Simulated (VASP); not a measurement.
Be3Se2S:

```
Be Se S
1.0
     4.39342    0.00000    0.00000
    -2.19671    3.80481    0.00000
     0.00000    0.00000    7.00450
Be Se S
3 2 1
Direct
  0.66667 0.33333 0.64463
  0.33333 0.66667 0.35537
  0.00000 0.00000 0.50000
  0.66667 0.33333 0.25459
  0.33333 0.66667 0.74541
  0.00000 0.00000 0.00000
```

The cell was built by a generator and needn't be a form met in nature.

- Program: VASP 6.6.1
- Task: relaxation of cell and atoms
- Functional: PBE
- Potentials or basis: VASP PAW PBE potentials, release 64 (Be, Se, S)
- Cutoff: 520 eV
- k mesh: 4 × 4 × 2
- Occupations: gaussian, width 0.15 eV
- Spin: no spin polarisation

At the start: pressure -11.8 GPa; volume 19.51 Å³/atom.

Problem. Where does the relaxation end?

Solution. Over 17 steps the energy falls by 359.0 meV/atom and the volume is 14.75 Å³/atom (-24.4 %); space group P-3m1 (No. 164, to 0.05 Å).

The path:
```csv
step,energy change (eV),largest force (eV/Å),pressure (GPa),volume (Å³)
1,0.0000,0.9602,-11.75,117.09
2,-1.3731,0.3332,-2.96,94.42
3,-1.4481,0.2560,0.74,89.67
4,-1.4494,0.2558,1.24,89.06
5,-1.6138,0.2970,1.22,89.05
6,-1.8816,0.9280,2.42,88.31
7,-2.0000,0.5807,-1.07,91.71
8,-2.0104,0.4531,-2.00,92.78
9,-2.0763,0.2916,-1.18,90.79
10,-2.0987,0.2480,-0.42,89.26
11,-2.0997,0.2383,-0.34,88.88
12,-2.1196,0.2312,0.31,88.07
13,-2.1284,0.2050,1.28,86.92
14,-2.1393,0.1506,0.35,87.85
15,-2.1412,0.1184,-0.17,88.42
16,-2.1478,0.0922,-0.23,88.44
17,-2.1538,0.0290,-0.25,88.48
```

Final structure:
```
Be Se S
1.0
     3.64701    0.00000    0.00000
    -1.82351    3.15841    0.00000
     0.00000    0.00000    7.68125
Be Se S
3 2 1
Direct
  0.66667 0.33333 0.60106
  0.33333 0.66667 0.39894
  0.00000 0.00000 0.50000
  0.66667 0.33333 0.25238
  0.33333 0.66667 0.74762
  0.00000 0.00000 0.00000
```

Caveat: the k mesh is coarse (spacing up to 0.45 Å⁻¹), so the values aren't converged; the volume moved by over 15 % at a fixed basis, so the end points are rough; the relaxation stopped at a loose force limit of 0.08 eV/Å, so its end isn't a converged minimum.

The PBE cell relaxation behind this (6 atoms in its input) took 87 s (wall time) on one MPI rank of Intel Xeon Platinum 8488C (Sapphire Rapids). Command: `mpirun -np 1 vasp_std > vasp.out`. The host was shared with other jobs, which can slow a run.
